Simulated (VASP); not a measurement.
# LaC2 (I4/mmm) in VASP: further runs, part 2 of 2

VASP 6.6.1.

**4. Single point, PBEsol**

This run uses another cell than the first one, of 17.13 Å³/atom, 1.040 times its volume.

The input, INCAR:

```
  ALGO = Normal
  EDIFF = 1E-6
  ENCUT = 520
  GGA = PS
  ISIF = 2
  ISMEAR = 0
  LASPH = T
  LCHARG = T
  LELF = T
  LREAL = F
  LVHAR = T
  LWAVE = F
  NBANDS = 16
  NELM = 80
  PREC = Accurate
  SIGMA = 0.05
```

The input, KPOINTS:

```
k-points
0
Gamma
  12 12 12
```

The input, POSCAR:

```
LaC2
1.0
   -1.9766702827      1.9766702827      3.2888312424
    1.9766702827     -1.9766702827      3.2888312424
    1.9766702827      1.9766702827     -3.2888312424
La C
1 2
Direct
    0.0000000000      0.0000000000      0.0000000000
    0.4014736064      0.4014736064      0.0000000000
    0.5985263936      0.5985263936      0.0000000000
```

Potentials or basis: VASP PAW PBE potentials, release 64 (La, C).

On the command line:

```bash
cat potpaw_PBE.64/La/POTCAR potpaw_PBE.64/C/POTCAR > POTCAR
mpirun -np 1 vasp_std > vasp.out
```

OUTCAR:

```text
EDIFF = 1E-6
   ENCUT = 520
   GGA = PS
   ISIF = 2
   ISMEAR = 0
   LASPH = T
   LREAL = F
   NELM = 80
   PREC = Accurate

 ion  position               nearest neighbor table
   1  0.000  0.000  0.000-   2 2.64   3 2.64   3 2.87   2 2.87   3 2.87   2 2.87   3 2.87   2 2.87
                             2 2.87   3 2.87
   2  0.401  0.401  0.000-   3 1.30   1 2.64   1 2.87   1 2.87   1 2.87   1 2.87
   3  0.599  0.599  0.000-   2 1.30   1 2.64   1 2.87   1 2.87   1 2.87   1 2.87

  LATTYP: Found a body centered tetragonal cell.
[... 652 lines left out ...]

  FORCE on cell =-STRESS in cart. coord.  units (eV):
  Direction    XX          YY          ZZ          XY          YZ          ZX
  --------------------------------------------------------------------------------------
  -------------------------------------------------------------------------------------
  Total       -1.1379100     -1.1379100     -0.9962931      0.0000000      0.0000000      0.0000000
  in kB      -35.4689585    -35.4689585    -31.0547217      0.0000000      0.0000000      0.0000000
  external PRESSURE =     -33.9975462 kB  Pullay stress =       0.0000000 kB

 VOLUME and BASIS-vectors are now :
 -----------------------------------------------------------------------------
  energy-cutoff  :      520.00
  volume of cell :       51.40
      direct lattice vectors                 reciprocal lattice vectors
    -1.976670283  1.976670283  3.288831242     0.000000000  0.252950633  0.152029692
     1.976670283 -1.976670283  3.288831242     0.252950633  0.000000000  0.152029692
     1.976670283  1.976670283 -3.288831242     0.252950633  0.252950633  0.000000000

 POSITION                                       TOTAL-FORCE (eV/Angst)
 -----------------------------------------------------------------------------------
      0.00000      0.00000      0.00000         0.000000      0.000000      0.000000
      0.00000      0.00000      2.64076        -0.000000     -0.000000     -0.135832
      0.00000      0.00000      3.93690         0.000000      0.000000      0.135832
 -----------------------------------------------------------------------------------
    total drift:                                0.000000      0.000000     -0.000000

  FREE ENERGIE OF THE ION-ELECTRON SYSTEM (eV)
  ---------------------------------------------------
  free  energy   TOTEN  =       -25.0004318196 eV

  energy  without entropy=      -24.9989280733  energy(sigma->0) =      -24.99967995
```

stdout:

```text
POSCAR found type information on POSCAR LaC
 POSCAR found :  2 types and       3 ions
 scaLAPACK will be used
 -----------------------------------------------------------------------------
|                                                                             |
|                                                                             |
|     You enforced a specific xc type in the INCAR file but a different       |
|     I HOPE YOU KNOW WHAT YOU ARE DOING!                                     |
|                                                                             |
 -----------------------------------------------------------------------------

 LDA part: xc-table for (Slater+PW92), standard interpolation
 POSCAR, INCAR and KPOINTS ok, starting setup
 FFT: planning ... GRIDC
 FFT: planning ... GRID_SOFT
 FFT: planning ... GRID
 WAVECAR not read
 entering main loop
```

Wall time 51 s (1 thread of Intel Xeon 6975P-C (Granite Rapids), shared host); peak memory 0.3 GiB.

Results:

```yaml
Free_energy: -25.0004 eV
Pressure: -3.4 GPa
Largest_force: 0.136 eV/Å
Band_gap_on_the_k_mesh: none (metal or under the smearing width)
```

Forces on the atoms (eV/Å):
```
La   0.000  0.000  0.000
C    0.000  0.000 -0.136
C    0.000  0.000  0.136
```

Stress tensor (GPa, compression positive):
```
-3.55  0.00  0.00
 0.00 -3.55  0.00
 0.00  0.00 -3.11
```

Levels at points of the mesh, in eV from the Fermi level:
| k point | band 7 | band 8 | band 9 | band 10 | band 11 | band 12 | band 13 | band 14 |
| --- | --- | --- | --- | --- | --- | --- | --- | --- |
| (0.00, 0.00, 0.00) | -4.77 | -3.18 | -3.18 | -0.11 | -0.11 | 0.54 | 1.97 | 2.55 |
| (0.50, 0.00, 0.00) | -4.90 | -4.52 | -2.23 | 1.09 | 1.56 | 2.10 | 2.52 | 2.55 |
| (0.50, 0.50, 0.00) | -3.58 | -3.44 | -3.08 | -2.22 | 2.23 | 2.28 | 2.33 | 2.49 |
| (0.50, 0.50, 0.50) | -3.37 | -3.37 | -2.67 | -0.72 | 2.37 | 2.40 | 2.43 | 2.43 |

Caveat: the PAW data sets were made with another functional, which shifts forces and pressure a little.

**5. Single point, PBEsol**

This run uses another cell than the first one, of 15.82 Å³/atom, 0.960 times its volume.

The input, INCAR:

```
SYSTEM = LaC2
  PREC = Accurate
  ENCUT = 520
  EDIFF = 1E-7
  ISMEAR = 0
  SIGMA = 0.05
  LREAL = .False.
  LASPH = .True.
  NELM = 60
  ALGO = Normal
  ISIF = 2
  LWAVE = .False.
  LCHARG = .True.
  GGA = PS
  LELF = .True.
  LVHAR = .True.
  NBANDS = 16
```

The input, KPOINTS:

```
regular mesh
0
Gamma
  12 12 12
  0 0 0
```

The input, POSCAR:

```
LaC2
1.0
   -1.9148433773      1.9148433773      3.2350532616
    1.9148433773     -1.9148433773      3.2350532616
    1.9148433773      1.9148433773     -3.2350532616
La C
1 2
Direct
    0.0000000000      0.0000000000      0.0000000000
    0.4000893811      0.4000893811      0.0000000000
    0.5999106189      0.5999106189      0.0000000000
```

On the command line:

```bash
cat potpaw_PBE.64/La/POTCAR potpaw_PBE.64/C/POTCAR > POTCAR
mpirun -np 1 vasp_std > vasp.out
```

Wall time 54 s (1 thread of Intel Xeon 6975P-C (Granite Rapids), shared host); peak memory 0.29 GiB.

Results (log left out):

```
Free energy            : -24.9967 eV
Pressure               : 4.5 GPa
Largest force          : 0.139 eV/Å
Band gap on the k mesh : none (metal or under the smearing width)
```

Forces on the atoms (eV/Å):
```
La   0.000  0.000  0.000
C    0.000  0.000 -0.139
C    0.000  0.000  0.139
```

Stress tensor (GPa, compression positive):
```
4.36 0.00 0.00
0.00 4.36 0.00
0.00 0.00 4.87
```

Levels at points of the mesh, in eV from the Fermi level:
```csv
k point,band 7,band 8,band 9,band 10,band 11,band 12,band 13,band 14
"(0.00, 0.00, 0.00)",-4.81,-3.06,-3.06,-0.11,-0.11,0.56,2.32,3.10
"(0.50, 0.00, 0.00)",-4.97,-4.63,-2.03,1.21,1.75,2.52,3.03,3.05
"(0.50, 0.50, 0.00)",-3.40,-3.28,-2.82,-2.44,2.62,2.74,2.80,2.85
"(0.50, 0.50, 0.50)",-3.21,-3.21,-2.52,-0.76,2.82,2.87,2.89,2.89
```

Caveat: the PAW data sets were made with another functional, which shifts forces and pressure a little.

**6. The runs side by side**

```tsv
cell	gap on the mesh (eV)	pressure (GPa)	largest force (eV/Å)
I4/mmm, 16.47 Å³/atom	none	0.1	0.14
I4/mmm, 16.8 Å³/atom	none	-1.7	0.14
I4/mmm, 17.13 Å³/atom	none	-3.4	0.14
I4/mmm, 15.82 Å³/atom	none	4.5	0.14
```

Alike in all rows: task single point; level PBEsol; potentials or basis VASP PAW PBE potentials, release 64 (La, C); no spin polarisation; k mesh 12 × 12 × 12; cutoff (eV) 520; smearing gaussian 0.05 eV.

Every run on the cell as given and a fine mesh finds a metal.

Caveats: the PAW data sets were made with another functional, which shifts forces and pressure a little.

Total energies depend on the potentials used, so only differences within one code and one set of settings carry meaning.
